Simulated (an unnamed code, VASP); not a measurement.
# Al2O3 (partly crystallised Al2O3 at 2000 K) in two plane-wave programs, part 2 of 2

Wanted: the spread between two codes on one cell, functional and k mesh. Of the first pair: The structure shown is the start of the unnamed-code relaxation below; VASP solves that cell, so the two are compared at the walk's first step.

VASP 6.6.1 and the unnamed code.

So far. Step 3 (VASP: single point, RPBE, start cell, pair 1): The run ends at a pressure of 24.99 GPa, with forces up to 1.1 eV/Å.

## Step 4: Comparison

Known differences besides the potentials themselves: fixed occupations in the unnamed code, narrow Gaussian smearing in VASP; the cutoff is 420 eV in the unnamed code and 520 eV in VASP (PREC = Accurate, projectors in real space); the unnamed code makes its cores anew for this functional, VASP keeps those of its PBE data sets. Total energies have different zeros and are not compared.

Forces on 10 of the 150 atoms, those with the largest forces and the largest differences (eV/Å; atoms numbered as in POSCAR):

| atom | unnamed code x, y, z | VASP x, y, z |
| --- | --- | --- |
| Al5 | 0.400, -0.282, -0.086 | 0.365, -0.261, -0.096 |
| Al6 | 0.194, -0.439, 0.300 | 0.187, -0.392, 0.274 |
| Al33 | -0.981, -0.310, 0.361 | -0.946, -0.303, 0.342 |
| Al51 | -0.540, -0.165, 0.792 | -0.498, -0.171, 0.777 |
| Al55 | 0.326, 0.748, -0.642 | 0.324, 0.761, -0.644 |
| O95 | 0.368, 0.589, -0.894 | 0.346, 0.583, -0.907 |
| O105 | 0.788, 0.071, -0.634 | 0.793, 0.069, -0.633 |
| O116 | 0.020, 0.789, -0.647 | 0.021, 0.794, -0.652 |
| O117 | 0.499, -0.141, -0.957 | 0.496, -0.142, -0.946 |
| O137 | 0.919, 0.554, 0.281 | 0.915, 0.534, 0.277 |

The forces differ by 12 meV/Å r.m.s., which is 3.6 % of the r.m.s. force of 0.343 eV/Å (both taken over all components).

## Step 5: unnamed code: relaxation, RPBE

This run makes the geometry at which the two programs are then compared.

The structure compared here is the end of the unnamed-code relaxation.

This is the run of step 2 again, met here at its other cell.

## Step 6: VASP: single point, RPBE, relaxed atoms in a fixed cell, pair 2

The same cell, functional and mesh now go to VASP, with its own data sets.

Contents of INCAR:

```
SYSTEM = Al2O3
PREC = Accurate
ENCUT = 600
EDIFF = 1E-06
NELM = 120
ISMEAR = 0
SIGMA = 0.01
LREAL = Auto
ALGO = Normal
GGA = RP
NBANDS = 465
LORBIT = 11
LWAVE = .FALSE.
LCHARG = .FALSE.
ISIF = 2
LASPH = .TRUE.
GGA_COMPAT = .FALSE.
EFERMI = MIDGAP
```

Contents of POSCAR:

```
Al2O3
1.0
   11.2160900000      0.1298200000     -0.0744200000
    0.1298200000     10.8392100000      0.4253900000
   -0.0744200000      0.4253900000     10.9292300000
Al O
60 90
Direct
    0.3095400000      0.9362300000      0.7248200000
    0.3138200000      0.9657400000      0.2102900000
    0.2886400000      0.6549700000      0.3884700000
    0.8118900000      0.9696600000      0.7302400000
    0.8294100000      0.9427100000      0.2290100000
    0.2341700000      0.4234700000      0.1700800000
    0.5794600000      0.2940000000      0.6932300000
    0.8273000000      0.2480800000      0.8340200000
    0.3493000000      0.2164600000      0.5829400000
    0.1653000000      0.8000900000      0.2356100000
    0.4897000000      0.7735600000      0.3891100000
    0.9636100000      0.7778600000      0.8724400000
    0.4638700000      0.7732600000      0.6243700000
    0.5293900000      0.0240800000      0.2450100000
    0.0676300000      0.2610400000      0.1836400000
    0.3190700000      0.6096600000      0.9283500000
    0.9785900000      0.7498200000      0.6281200000
    0.7086300000      0.8426700000      0.9827000000
    0.2801300000      0.6469600000      0.6513100000
    0.7076100000      0.4951500000      0.2647400000
    0.4394000000      0.4811800000      0.5427000000
    0.6843500000      0.7842500000      0.6467700000
    0.3471500000      0.2316800000      0.0618300000
    0.7200700000      0.7249400000      0.2659700000
    0.8281300000      0.2371000000      0.5672800000
    0.3284300000      0.3789600000      0.8062700000
    0.1862700000      0.8311000000      0.9756300000
    0.9650600000      0.4712900000      0.2792900000
    0.0844200000      0.2860300000      0.6912700000
    0.4415300000      0.4932700000      0.2724600000
[... 114 atom lines left out ...]
    0.9364000000      0.6404500000      0.5194700000
    0.1284400000      0.6985900000      0.8948100000
    0.3929200000      0.3481000000      0.1902400000
    0.8272300000      0.4217700000      0.5190000000
    0.7066800000      0.6089600000      0.6616300000
    0.0611000000      0.4532500000      0.4158500000
```

Contents of KPOINTS:

```
Automatic mesh
0
Gamma
1 1 1
0 0 0
```

Potentials, in the order of the species: Al and O (PBE family, release 64).

Run with:

```sh
> export OMP_NUM_THREADS=4
> mpirun -np 1 vasp_gam
```

Numbers of over 12 decimals in the logs are rounded to 6 here.

What it wrote:

```text
[banner, memory and clock lines left out]
running    1 mpi-ranks, on    1 nodes
[...]
Offloading initialized ...    1 GPUs detected
[...]
[... a notice as in an earlier step ...]

 LDA part: xc-table for (Slater+PW92), standard interpolation
 POSCAR, INCAR and KPOINTS ok, starting setup
[...]
entering main loop
       N       E                     dE             d eps       ncg     rms          rms(c)
DAV:   1     0.679370159822E+04    0.67937E+04   -0.47481E+05   930   0.176E+03
DAV:   2    -0.646563806706E+03   -0.74403E+04   -0.71859E+04  1139   0.398E+02
DAV:   3    -0.116660827162E+04   -0.52004E+03   -0.51673E+03  1124   0.108E+02
DAV:   4    -0.117516324159E+04   -0.85550E+01   -0.85284E+01  1100   0.154E+01
[...]
DAV:  17    -0.104337167758E+04   -0.21353E-05   -0.38632E-05  1100   0.130E-02    0.128E-02
DAV:  18    -0.104337167599E+04    0.15901E-05   -0.66596E-06  1076   0.533E-03    0.761E-03
DAV:  19    -0.104337167535E+04    0.64491E-06   -0.20275E-06   676   0.281E-03
   1 F= -.10433717E+04 E0= -.10433717E+04  d E =0.000000E+00
```

Hardware: 1 × NVIDIA H100 80GB HBM3 (shared with other runs) with 1 MPI rank × 4 threads of AMD EPYC 7R13 (Zen 3), shared host.

From OUTCAR (step 6):

```text
  FREE ENERGIE OF THE ION-ELECTRON SYSTEM (eV)
  ---------------------------------------------------
  free  energy   TOTEN  =     -1043.3716753477 eV

  energy  without entropy=    -1043.3716753477  energy(sigma->0) =    -1043.37167535
```

The run ends at a pressure of 17.59 GPa, with forces up to 0.065 eV/Å.

## Step 7: Comparison

What differs besides the data sets and the points named for the pairs above, as far as they apply: the cutoff is 420 eV in the unnamed code and 600 eV in VASP (PREC = Accurate, projectors in real space). Total energies have different zeros and are not compared.

The two programs side by side:

| quantity | unnamed code | VASP | difference |
| --- | --- | --- | --- |
| pressure (GPa) | 18.45 | 17.59 | +0.87 |
| gap on the k mesh (eV) | 4.178 | 4.159 | +0.018 |

The largest component of a force difference here is 40 meV/Å. A gap on the mesh is an upper bound, since the band edges may lie between its points.

## Step 8: What came out

| Quantity | Value |
| --- | --- |
| r.m.s. force difference (single point, RPBE, start cell, pair 1) | 3.6 % of the r.m.s. force |
| r.m.s. force difference (single point, RPBE, relaxed atoms in a fixed cell, pair 2) | 12 meV/Å |
| difference in pressure (single point, RPBE, relaxed atoms in a fixed cell, pair 2) | 0.87 GPa |

In words: The r.m.s. force difference is 3.6 % of the r.m.s. force (single point, RPBE, start cell, pair 1), beyond the 3 % picked in this series as the mark of a large difference. What causes the difference of the single point, RPBE, start cell, pair 1 pair stays open here. What causes the difference of the single point, RPBE, relaxed atoms in a fixed cell, pair 2 pair stays open here. Such differences can come from data sets, numerical settings and the points named under the comparisons, not from the functional's error against experiment.

[Lines on the potential files, build, host, timing and source positions are cut from VASP's logs without a mark.]

[Logs are printed without paths, hosts, clocks, repeated set-up lines and the standing remarks that a program may print on its own settings, such as how far it seeks lower states.]

[Hosts, paths, dates, database ids (printed as entryN), source tags and the programs' standing remarks are cut or masked in the printed files.]

[VASP runs that did not converge can be left out without a line of their own.]
